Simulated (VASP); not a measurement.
Level of theory: PBE GGA, VASP's PBE PAW potentials (set 64) (plane waves; VASP).

A VASP calculation is set up with these files.

### KPOINTS
```
Automatic mesh
0
Gamma
18 18 18
0 0 0
```

### POSCAR
```
VN
1.0
  0.0000000000   2.0700000000   2.0700000000
  2.0700000000   0.0000000000   2.0700000000
  2.0700000000   2.0700000000   0.0000000000
V N
1 1
Cart
  0.0000000000   0.0000000000   0.0000000000
  2.0700000000   2.0700000000   2.0700000000
```

**INCAR**
```
SYSTEM = VN
PREC = Accurate; ENCUT = 400; LREAL = .FALSE.
LASPH = .TRUE.
EDIFF = 1E-6; NELM = 100; ALGO = Normal
LMAXMIX = 4
ISMEAR = 0; SIGMA = 0.1
GGA = PE
ISIF = 2
LWAVE = .FALSE.; LCHARG = .FALSE.
```

**KPOINTS_OPT**
```
k-points along high-symmetry lines
10
Line-mode
Reciprocal
  0.000000   0.000000   0.000000 ! GAMMA
  0.500000   0.000000   0.500000 ! X

  0.500000   0.000000   0.500000 ! X
  0.625000   0.250000   0.625000 ! U

  0.375000   0.375000   0.750000 ! K
  0.000000   0.000000   0.000000 ! GAMMA

  0.000000   0.000000   0.000000 ! GAMMA
  0.500000   0.500000   0.500000 ! L

  0.500000   0.500000   0.500000 ! L
  0.500000   0.250000   0.750000 ! W

  0.500000   0.250000   0.750000 ! W
  0.500000   0.000000   0.500000 ! X
```

POTCAR, in this order: V_sv N (PBE.64 set). Program: vasp_std.

### Question
What will the output report for the number of irreducible k-points (NKPTS), largest plane-wave count, number of space-group operations, FFT grid (NGX, NGY, NGZ)?

### Answer

```json
{
 "number of irreducible k-points (NKPTS)": "195",
 "largest_plane_wave_count": "332",
 "number_of_space_group_operations": "48",
 "FFT grid (NGX, NGY, NGZ)": "20 × 20 × 20"
}
```

The structure is a typed VN crystal (Fm-3m). The cell was not relaxed at this level. The run is not spin-polarised, so no magnetic state was tried. VASP warned that the highest band is occupied, so more bands are needed.
